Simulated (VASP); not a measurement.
Calculation: LDA (Ceperley-Alder, Perdew-Zunger), VASP's LDA PAW potentials (set 64) (plane waves; VASP).

The input files of a VASP run:

File POSCAR:
```
TiSe2
1
    1.7180932254    -2.9758248230     0.0000000000
    1.7180932254     2.9758248230    -0.0000000000
    0.0000000000    -0.0000000000     5.7950385422
Ti Se
1 2
Direct
  0.0000000000   0.0000000000   0.0000000000
  0.3333330000   0.6666670000   0.2658551394
  0.6666670000   0.3333330000   0.7341448606
```

INCAR:
```
! general
SYSTEM =TiSe2
PREC   =Accurate
ENCUT  =520   ! plane-wave cut-off (eV)
LREAL  =F   ! projection in real space or not
LASPH  =T

! electronic loop
EDIFF  =1E-6   ! SCF stop (eV)
NELM   =100   ! most electronic steps
ALGO   =Normal   ! blocked Davidson
LMAXMIX=4   ! l cut-off of mixed one-centre charges

! smearing
ISMEAR =1   ! Methfessel-Paxton
SIGMA  =0.1   ! width (eV)

! ions
IBRION =2   ! conjugate gradients
NSW    =60   ! most ionic steps
ISIF   =3   ! ions, shape and volume
EDIFFG =-0.02   ! ionic stop

! output
LWAVE  =F
LCHARG =F
```

File KPOINTS:
```
Automatic mesh
0
Gamma
9 9 5
0 0 0
```

POTCAR, in this order: Ti_sv Se (LDA.64 set). Program: vasp_std.

Output

### OUTCAR
```
 ion  position               nearest neighbor table
   1  0.000  0.000  0.000-   2 2.51   3 2.51   3 2.51   2 2.51   3 2.51   2 2.51
   2  0.333  0.667  0.266-   1 2.51   1 2.51   1 2.51
   3  0.667  0.333  0.734-   1 2.51   1 2.51   1 2.51
  LATTYP: Found a hexagonal cell.
 ALAT       =     3.4361865066
 C/A-ratio  =     1.6864738078
 Subroutine PRICEL returns:
 Original cell was already a primitive cell.
 Subroutine GETGRP returns: Found 12 space group operations
The static configuration has the point symmetry D_3d.
The dynamic configuration has the point symmetry D_3d.
 Subroutine INISYM returns: Found 12 space group operations
 Subroutine IBZKPT returns following result:
 Found     50 irreducible k-points:

 Following reciprocal coordinates:
            Coordinates               Weight
  0.000000  0.000000  0.000000      1.000000
  0.111111 -0.000000  0.000000      6.000000
  0.222222 -0.000000  0.000000      6.000000
  0.333333  0.000000  0.000000      6.000000
  0.444444 -0.000000  0.000000      6.000000
  0.111111  0.111111  0.000000      6.000000
  0.222222  0.111111  0.000000     12.000000
  0.333333  0.111111  0.000000     12.000000
  0.444444  0.111111  0.000000      6.000000
  0.222222  0.222222  0.000000      6.000000
  0.333333  0.222222  0.000000     12.000000
  0.333333  0.333333  0.000000      2.000000
  0.000000  0.000000  0.200000      2.000000
  0.111111 -0.000000  0.200000      6.000000
 -0.000000  0.111111  0.200000      6.000000
  0.222222 -0.000000  0.200000      6.000000
 -0.000000  0.222222  0.200000      6.000000
  0.333333  0.000000  0.200000      6.000000
  0.000000  0.333333  0.200000      6.000000
  0.444444 -0.000000  0.200000      6.000000
 -0.000000  0.444444  0.200000      6.000000
  0.111111  0.111111  0.200000     12.000000
...
```

**OSZICAR**
```
       N       E                     dE             d eps       ncg     rms          rms(c)
DAV:   1     0.199452918109E+03    0.19945E+03   -0.11708E+04  1600   0.149E+03
DAV:   2    -0.230176448270E+01   -0.20175E+03   -0.19993E+03  1744   0.375E+02
DAV:   3    -0.224839861727E+02   -0.20182E+02   -0.19174E+02  2576   0.103E+02
DAV:   4    -0.230091005100E+02   -0.52511E+00   -0.52495E+00  1872   0.175E+01
DAV:   5    -0.230306860671E+02   -0.21586E-01   -0.21584E-01  2600   0.295E+00    0.129E+01
DAV:   6    -0.219338046037E+02    0.10969E+01   -0.43503E+01  2160   0.482E+01    0.106E+01
DAV:   7    -0.205844819585E+02    0.13493E+01   -0.25873E+01  2256   0.341E+01    0.485E+00
DAV:   8    -0.203745158739E+02    0.20997E+00   -0.30053E+00  2008   0.132E+01    0.168E+00
DAV:   9    -0.203420477466E+02    0.32468E-01   -0.27982E-01  2024   0.425E+00    0.394E-01
DAV:  10    -0.203423587135E+02   -0.31097E-03   -0.15047E-02  1896   0.113E+00    0.196E-01
DAV:  11    -0.203424580550E+02   -0.99341E-04   -0.98400E-03  2400   0.649E-01    0.149E-01
DAV:  12    -0.203421141972E+02    0.34386E-03   -0.19378E-03  2200   0.288E-01    0.375E-02
DAV:  13    -0.203421153514E+02   -0.11542E-05   -0.38507E-05  1904   0.535E-02    0.155E-02
DAV:  14    -0.203421115399E+02    0.38116E-05   -0.23132E-05  2160   0.327E-02    0.341E-03
DAV:  15    -0.203421115130E+02    0.26811E-07   -0.46966E-07   944   0.567E-03
   1 F= -.20342112E+02 E0= -.20341792E+02  d E =-.203421E+02
       N       E                     dE             d eps       ncg     rms          rms(c)
DAV:   1    -0.203475473627E+02   -0.54358E-02   -0.13578E-01  2000   0.475E+00    0.629E-01
DAV:   2    -0.203453295714E+02    0.22178E-02   -0.61988E-02  1920   0.235E+00    0.315E-01
DAV:   3    -0.203427832522E+02    0.25463E-02   -0.29764E-02  2104   0.111E+00    0.168E-01
DAV:   4    -0.203423603728E+02    0.42288E-03   -0.35089E-03  2136   0.541E-01    0.497E-02
DAV:   5    -0.203424208995E+02   -0.60527E-04   -0.28827E-04  2080   0.121E-01    0.306E-02
DAV:   6    -0.203424482199E+02   -0.27320E-04   -0.73566E-05  2664   0.426E-02    0.200E-02
DAV:   7    -0.203424557023E+02   -0.74824E-05   -0.18460E-05  1752   0.382E-02    0.708E-03
DAV:   8    -0.203424553855E+02    0.31676E-06   -0.47580E-06  1760   0.171E-02
   2 F= -.20342455E+02 E0= -.20342189E+02  d E =-.343872E-03
       N       E                     dE             d eps       ncg     rms          rms(c)
DAV:   1    -0.203424852891E+02   -0.29587E-04   -0.69501E-04  2016   0.338E-01    0.452E-02
DAV:   2    -0.203424735831E+02    0.11706E-04   -0.31442E-04  1904   0.167E-01    0.226E-02
DAV:   3    -0.203424608488E+02    0.12734E-04   -0.15672E-04  2104   0.810E-02    0.127E-02
DAV:   4    -0.203424584067E+02    0.24421E-05   -0.19177E-05  2168   0.398E-02    0.351E-03
DAV:   5    -0.203424586835E+02   -0.27680E-06   -0.13009E-06  1072   0.869E-03
   3 F= -.20342459E+02 E0= -.20342188E+02  d E =-.347170E-03
       N       E                     dE             d eps       ncg     rms          rms(c)
DAV:   1    -0.203431662721E+02   -0.70787E-03   -0.32609E-02  1736   0.219E+00    0.157E-01
DAV:   2    -0.203429090604E+02    0.25721E-03   -0.52975E-03  1736   0.511E-01    0.128E-01
DAV:   3    -0.203427016849E+02    0.20738E-03   -0.25410E-03  2072   0.369E-01    0.686E-02
DAV:   4    -0.203426095945E+02    0.92090E-04   -0.28861E-04  2112   0.130E-01    0.123E-02
DAV:   5    -0.203426078622E+02    0.17323E-05   -0.13325E-05  1712   0.320E-02    0.578E-03
DAV:   6    -0.203426076022E+02    0.25998E-06   -0.81115E-07  1088   0.675E-03
   4 F= -.20342608E+02 E0= -.20342383E+02  d E =-.148919E-03
```

**OUTCAR**
```
------------------------ aborting loop because EDIFF is reached ----------------------------------------
  FORCE on cell =-STRESS in cart. coord.  units (eV):
  Direction    XX          YY          ZZ          XY          YZ          ZX
  --------------------------------------------------------------------------------------
  Total       -0.0112979     -0.0112979      0.0240532     -0.0000000      0.0000000      0.0000000
  in kB       -0.3041141     -0.3041141      0.6474552     -0.0000000      0.0000000      0.0000000
  external PRESSURE =       0.0130756 kB  Pullay stress =       0.0000000 kB
  volume of cell :       59.52
      direct lattice vectors                 reciprocal lattice vectors
     1.723709064 -2.985551742  0.000000000     0.290072153 -0.167473232 -0.000000000
     1.723709064  2.985551742 -0.000000000     0.290072153  0.167473232 -0.000000000
     0.000000000 -0.000000000  5.783024816     0.000000000  0.000000000  0.172919887
  FREE ENERGIE OF THE ION-ELECTRON SYSTEM (eV)
  ---------------------------------------------------
  free  energy   TOTEN  =       -20.3426076022 eV

  energy  without entropy=      -20.3419342922  energy(sigma->0) =      -20.34238317

 reached required accuracy - stopping structural energy minimisation
```
(Selected blocks of OUTCAR.)

CONTCAR:
```
TiSe2
   1.00000000000000
     1.7237090643827948   -2.9855517420775532    0.0000000000000000
     1.7237090643827948    2.9855517420775532   -0.0000000000000000
     0.0000000000000000   -0.0000000000000000    5.7830248162616860
  Ti              Se
     1     2
Direct
     0.0000000000000000    0.0000000000000000    0.0000000000000000
     0.3333330000000032    0.6666669999999968    0.2653680438401365
     0.6666669999999968    0.3333330000000032    0.7346319561598634
```

The compound is TiSe2 in the 1T layered structure. This run relaxes it. Symmetry was kept, so distortions that lower it aren't found. The start is the result of an earlier pass.
